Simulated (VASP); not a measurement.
All values below come from LDA (Ceperley-Alder, Perdew-Zunger), VASP's LDA PAW potentials (set 64) (plane waves; VASP 6.6.1).

The input files of a VASP run:

File KPOINTS:
```
Automatic
0
Gamma
 12 12 12
0 0 0
```

File POSCAR:
```
As
1
    3.5020900376    -1.8834124083    -0.0570860850
    3.5020900376     1.8834124083    -0.0570860850
    2.5400069263     0.0000000000     3.0599834944
As
2
Direct
  0.2307309920   0.2307309920   0.2307309920
  0.7692690080   0.7692690080   0.7692690080
```

### INCAR
```
SYSTEM=As
PREC=Accurate; ENCUT=520; LREAL=.FALSE.
LASPH=.TRUE.
EDIFF=1E-7; NELM=100; ALGO=Normal
LMAXMIX=4
ISMEAR=1; SIGMA=0.1
IBRION=2; NSW=30; ISIF=4
EDIFFG=-0.01
LWAVE=.FALSE.; LCHARG=.FALSE.
```

POTCAR, in this order: As (LDA.64 set). Program: vasp_std.

What VASP printed:

File OSZICAR:
```
       N       E                     dE             d eps       ncg     rms          rms(c)
DAV:   1     0.295833055719E+02    0.29583E+02   -0.43995E+03  3402   0.932E+02
DAV:   2    -0.956853244186E+01   -0.39152E+02   -0.38069E+02  5135   0.124E+02
DAV:   3    -0.108208883606E+02   -0.12524E+01   -0.12492E+01  3996   0.266E+01
DAV:   4    -0.108277246933E+02   -0.68363E-02   -0.68347E-02  4321   0.198E+00
DAV:   5    -0.108277403549E+02   -0.15662E-04   -0.15661E-04  3855   0.877E-02    0.363E+00
DAV:   6    -0.108003084969E+02    0.27432E-01   -0.78722E-03  3852   0.585E-01    0.214E+00
DAV:   7    -0.107858197803E+02    0.14489E-01   -0.15583E-02  3715   0.842E-01    0.698E-02
DAV:   8    -0.107858015901E+02    0.18190E-04   -0.28704E-04  3528   0.137E-01    0.212E-02
DAV:   9    -0.107858055320E+02   -0.39419E-05   -0.22511E-05  4007   0.340E-02    0.860E-03
DAV:  10    -0.107858050300E+02    0.50202E-06   -0.20098E-06  3947   0.924E-03    0.274E-03
DAV:  11    -0.107858051008E+02   -0.70859E-07   -0.18784E-07  2960   0.326E-03
   1 F= -.10785805E+02 E0= -.10785810E+02  d E =-.107858E+02
       N       E                     dE             d eps       ncg     rms          rms(c)
DAV:   1    -0.107858205375E+02   -0.15508E-04   -0.68156E-04  3456   0.158E-01    0.846E-03
DAV:   2    -0.107858213560E+02   -0.81845E-06   -0.23304E-05  3657   0.370E-02    0.464E-03
DAV:   3    -0.107858207385E+02    0.61749E-06   -0.15866E-06  4126   0.773E-03    0.106E-03
DAV:   4    -0.107858207350E+02    0.34873E-08   -0.11742E-07  1972   0.267E-03
   2 F= -.10785821E+02 E0= -.10785824E+02  d E =-.156342E-04
```

**OUTCAR**
```
------------------------ aborting loop because EDIFF is reached ----------------------------------------
  FORCE on cell =-STRESS in cart. coord.  units (eV):
  Direction    XX          YY          ZZ          XY          YZ          ZX
  --------------------------------------------------------------------------------------
  Total       -0.0259367     -0.0105339     -0.0120012      0.0000000      0.0000000     -0.0047541
  in kB       -1.0157011     -0.4125159     -0.4699781      0.0000000      0.0000000     -0.1861730
  external PRESSURE =      -0.6327317 kB  Pullay stress =       0.0000000 kB
  volume of cell :       40.91
      direct lattice vectors                 reciprocal lattice vectors
     3.500860771 -1.883795712 -0.057697100     0.140895623 -0.265421562 -0.116887017
     3.500860771  1.883795712 -0.057697100     0.140895623  0.265421562 -0.116887017
     2.538581861  0.000000000  3.060006852     0.005313236 -0.000000000  0.322388793
 POSITION                                       TOTAL-FORCE (eV/Angst)
 -----------------------------------------------------------------------------------
      2.20171      0.00000      0.67956         0.004269      0.000000      0.001318
      7.33859      0.00000      2.26506        -0.004269      0.000000     -0.001318
 -----------------------------------------------------------------------------------
    total drift:                                0.000000      0.000000      0.000000
  FREE ENERGIE OF THE ION-ELECTRON SYSTEM (eV)
  ---------------------------------------------------
  free  energy   TOTEN  =       -10.7858207350 eV

  energy  without entropy=      -10.7858311108  energy(sigma->0) =      -10.78582419

 reached required accuracy - stopping structural energy minimisation
```
(Selected blocks of OUTCAR.)

CONTCAR:
```
As
   1.00000000000000
     3.5008607710319355   -1.8837957123363573   -0.0576970998719917
     3.5008607710319355    1.8837957123363573   -0.0576970998719917
     2.5385818608221178    0.0000000000000000    3.0600068522333816
  As
     2
Direct
     0.2307799245157231    0.2307799245157231    0.2307799245157231
     0.7692200754842770    0.7692200754842770    0.7692200754842770
```

File OUTCAR:
```
 val. band max:        5.8171512732   @ k =   0.4167   0.3333   0.3333

 cond. band min:       5.9885291589   @ k =   0.4167   0.0833   0.0833


 Fermi energy:         5.9783284308

 k-point     1 :       0.0000    0.0000    0.0000
  band No.  band energies     occupation
      1      -9.3334      2.00000
      2       0.4506      2.00000
      3       3.5806      2.00000
      4       3.8497      2.00000
      5       3.8497      2.00000
      6       8.1306      0.00000
      7       9.1330      0.00000
      8       9.1330      0.00000
      9      12.4129      0.00000

 k-point     2 :       0.0833    0.0000   -0.0000
  band No.  band energies     occupation
      1      -9.2379      2.00000
      2       0.0279      2.00000
      3       3.6021      2.00000
      4       3.8059      2.00000
      5       3.9658      2.00000
      6       8.1882      0.00000
      7       8.9106      0.00000
      8       8.9642      0.00000
      9      11.9303      0.00000

 k-point     3 :       0.1667    0.0000   -0.0000
  band No.  band energies     occupation
      1      -8.9529      2.00000
      2      -0.9759      2.00000
      3       3.5414      2.00000
      4       3.6974      2.00000
      5       4.2925      2.00000
      6       8.0018      0.00000
      7       8.4144      0.00000
      8       8.4761      0.00000
      9      11.5867      0.00000

 k-point     4 :       0.2500    0.0000    0.0000
  band No.  band energies     occupation
      1      -8.4825      2.00000
      2      -2.2143      2.00000
      3       3.4905      2.00000
      4       3.5724      2.00000
      5       4.6262      2.00000
      6       7.4089     -0.00000
      7       7.7169     -0.00000
      8       7.8500     -0.00000
      9      12.0865      0.00000

 k-point     5 :       0.3333    0.0000   -0.0000
  band No.  band energies     occupation
      1      -7.8372      2.00000
      2      -3.4942      2.00000
      3       3.4709      2.00000
...
```

The crystal is elemental As in the A7 structure. This run relaxes its cell shape and positions at fixed volume. The printed band edges are only the highest filled and lowest empty levels on the mesh, not a band gap: As is a semimetal, whose sixth band is filled at some k-points and empty at others. Symmetry was kept, so distortions that lower it aren't found.
